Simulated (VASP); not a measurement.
OSZICAR of a VASP run on MnAl2O4 (space group Fd-3m):

File OSZICAR:
```
       N       E                     dE             d eps       ncg     rms          rms(c)
DAV:   1     0.896137060561E+03    0.89614E+03   -0.46099E+04  1816   0.165E+03
DAV:   2    -0.850729318092E+02   -0.98121E+03   -0.93163E+03  1976   0.462E+02
DAV:   3    -0.180067754221E+03   -0.94995E+02   -0.93835E+02  2024   0.156E+02
DAV:   4    -0.182645666657E+03   -0.25779E+01   -0.25311E+01  2120   0.265E+01
DAV:   5    -0.182705858510E+03   -0.60192E-01   -0.60044E-01  2232   0.410E+00    0.284E+01
DAV:   6    -0.150084670362E+03    0.32621E+02   -0.68967E+01  2336   0.501E+01    0.272E+01
DAV:   7    -0.144471128892E+03    0.56135E+01   -0.89900E+00  2024   0.190E+01    0.174E+01
DAV:   8    -0.145796037152E+03   -0.13249E+01   -0.14658E+00  1944   0.837E+00    0.810E+00
DAV:   9    -0.145687287364E+03    0.10875E+00   -0.24738E-01  1984   0.301E+00    0.173E+00
DAV:  10    -0.145809078619E+03   -0.12179E+00   -0.14285E-01  1928   0.272E+00    0.116E+00
DAV:  11    -0.145814706946E+03   -0.56283E-02   -0.15760E-02  2024   0.105E+00    0.253E-01
DAV:  12    -0.145811689293E+03    0.30177E-02   -0.11191E-02  1920   0.639E-01    0.138E-01
DAV:  13    -0.145820880627E+03   -0.91913E-02   -0.43300E-03  1944   0.419E-01    0.758E-02
DAV:  14    -0.145820909380E+03   -0.28753E-04   -0.33420E-04  2048   0.109E-01    0.255E-02
DAV:  15    -0.145820999157E+03   -0.89778E-04   -0.34287E-05  2008   0.395E-02    0.132E-02
DAV:  16    -0.145820994808E+03    0.43491E-05   -0.13678E-05  2032   0.272E-02    0.453E-03
DAV:  17    -0.145821001145E+03   -0.63374E-05   -0.27309E-06  1592   0.111E-02    0.155E-03
DAV:  18    -0.145821000150E+03    0.99553E-06   -0.11376E-07  1272   0.240E-03
   1 F= -.14582100E+03 E0= -.14582100E+03  d E =-.145821E+03  mag=    10.0000
       N       E                     dE             d eps       ncg     rms          rms(c)
DAV:   1    -0.145826377090E+03   -0.53759E-02   -0.11000E+01  1888   0.162E+01    0.162E+00
DAV:   2    -0.145823888453E+03    0.24886E-02   -0.33656E-01  2048   0.372E+00    0.140E+00
DAV:   3    -0.145825245485E+03   -0.13570E-02   -0.92649E-03  1960   0.578E-01    0.353E-01
DAV:   4    -0.145824294749E+03    0.95074E-03   -0.23881E-03  2048   0.272E-01    0.183E-01
DAV:   5    -0.145823995118E+03    0.29963E-03   -0.77180E-04  2048   0.167E-01    0.635E-02
DAV:   6    -0.145824018533E+03   -0.23416E-04   -0.17152E-04  1984   0.716E-02    0.218E-02
DAV:   7    -0.145824029036E+03   -0.10502E-04   -0.10616E-05  1968   0.239E-02    0.148E-02
DAV:   8    -0.145824013124E+03    0.15912E-04   -0.20674E-06  1472   0.110E-02    0.344E-03
DAV:   9    -0.145824015679E+03   -0.25554E-05   -0.60276E-07  1200   0.492E-03    0.128E-03
DAV:  10    -0.145824014049E+03    0.16299E-05   -0.12472E-07  1096   0.236E-03    0.376E-04
DAV:  11    -0.145824013927E+03    0.12250E-06   -0.15615E-08  1064   0.890E-04
   2 F= -.14582401E+03 E0= -.14582401E+03  d E =-.301378E-02  mag=    10.0000
       N       E                     dE             d eps       ncg     rms          rms(c)
DAV:   1    -0.145832060279E+03   -0.80462E-02   -0.23101E+00  1872   0.742E+00    0.741E-01
DAV:   2    -0.145831660626E+03    0.39965E-03   -0.68837E-02  2048   0.174E+00    0.656E-01
DAV:   3    -0.145831748519E+03   -0.87893E-04   -0.18947E-03  1968   0.259E-01    0.160E-01
DAV:   4    -0.145831623573E+03    0.12495E-03   -0.52802E-04  2064   0.128E-01    0.826E-02
DAV:   5    -0.145831669561E+03   -0.45988E-04   -0.16516E-04  2032   0.740E-02    0.296E-02
DAV:   6    -0.145831685694E+03   -0.16133E-04   -0.27996E-05  1992   0.297E-02    0.101E-02
DAV:   7    -0.145831686438E+03   -0.74342E-06   -0.23541E-06  1544   0.120E-02
   3 F= -.14583169E+03 E0= -.14583169E+03  d E =-.106863E-01  mag=    10.0000
```

Q: Which electronic solver shows in the log?

A: It is blocked Davidson (ALGO = Normal, or the opening steps of other solvers). The INCAR had ALGO = Normal.

Q: How was spin treated?

A: Collinear spin (ISPIN = 2): the summary line carries one mag value, 10.00 μB in the cell.

Q: Can the final energy be trusted as converged?

A: The calculation finished and met its thresholds. It stopped with EDIFF = 1E-6, NELM = 100, NSW = 60 and EDIFFG = -0.02 after 3 ionic steps (r2SCAN meta-GGA, plane waves, VASP's PBE PAW potentials (set 64)). The run starts and ends ferromagnetic, with the cell's two Mn moments parallel, whereas real MnAl2O4 orders antiferromagnetically at low temperature. Other spin orders were not tried in this run.

The structure comes from a computed database's MnAl2O4 entry (Fd-3m); how it stands against other phases isn't given here. This run relaxes it. Symmetry was kept, so distortions that lower it aren't found.
